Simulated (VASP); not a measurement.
These are PBE GGA, VASP's PBE PAW potentials (set 64) (plane waves; VASP) values and carry that method's errors.

VASP ran on this input.

### KPOINTS
```
k-points along high-symmetry lines
10
Line-mode
Reciprocal
  0.000000   0.000000   0.000000 ! GAMMA
  0.000000   0.000000   0.500000 ! X

  0.000000   0.000000   0.500000 ! X
  0.250000   0.250000   0.250000 ! P

  0.250000   0.250000   0.250000 ! P
  0.000000   0.500000   0.000000 ! N

  0.000000   0.500000   0.000000 ! N
  0.000000   0.000000   0.000000 ! GAMMA

  0.000000   0.000000   0.000000 ! GAMMA
  0.500000   0.500000  -0.500000 ! M

  0.500000   0.500000  -0.500000 ! M
  0.314373   0.685627  -0.314373 ! S

 -0.314373   0.314373   0.314373 ! S_0
  0.000000   0.000000   0.000000 ! GAMMA

  0.000000   0.000000   0.500000 ! X
 -0.128745   0.128745   0.500000 ! R

  0.500000   0.500000  -0.128745 ! G
  0.500000   0.500000  -0.500000 ! M
```

**INCAR**
```
SYSTEM=InAgTe2
PREC=Accurate; ENCUT=400; LREAL=.FALSE.
LASPH=.TRUE.; ICHARG=11
EDIFF=1E-6; NELM=100; ALGO=Normal
LMAXMIX=4
ISMEAR=0; SIGMA=0.05
GGA=PE
LWAVE=.FALSE.; LCHARG=.FALSE.
```

File POSCAR:
```
InAgTe2
1.0
 -3.2901732070   3.2901732070   6.4651214986
  3.2901732070  -3.2901732070   6.4651214986
  3.2901732070   3.2901732070  -6.4651214986
Ag In Te
2 2 4
Cart
  0.0000000000   3.2901732070   3.2325607493
  0.0000000000   0.0000000000   0.0000000000
  3.2901732070   0.0000000000   3.2325607493
  0.0000000000   0.0000000000   6.4651214986
  1.6450866035   1.6100232368  -1.6162803747
  1.6450866035   1.6801499702   4.8488411240
  1.6801499702  -1.6450866035   8.0814018733
  1.6100232368   4.9352598105   1.6162803747
```

POTCAR, in this order: Ag In_d Te (PBE.64 set). Program: vasp_std. Read from the step before: CHGCAR.

### Question
What will the output report for the number of irreducible k-points (NKPTS), largest plane-wave count, number of space-group operations, FFT grid (NGX, NGY, NGZ)?

### Answer

* **number of irreducible k-points (NKPTS)**: 90
* **largest plane-wave count**: 5117
* **number of space-group operations**: 8
* **FFT grid (NGX, NGY, NGZ)**: 54 × 54 × 54

The structure was generated: InAgTe2 was put into the chalcopyrite type (I-42d), which need not be its known phase. It was relaxed first.
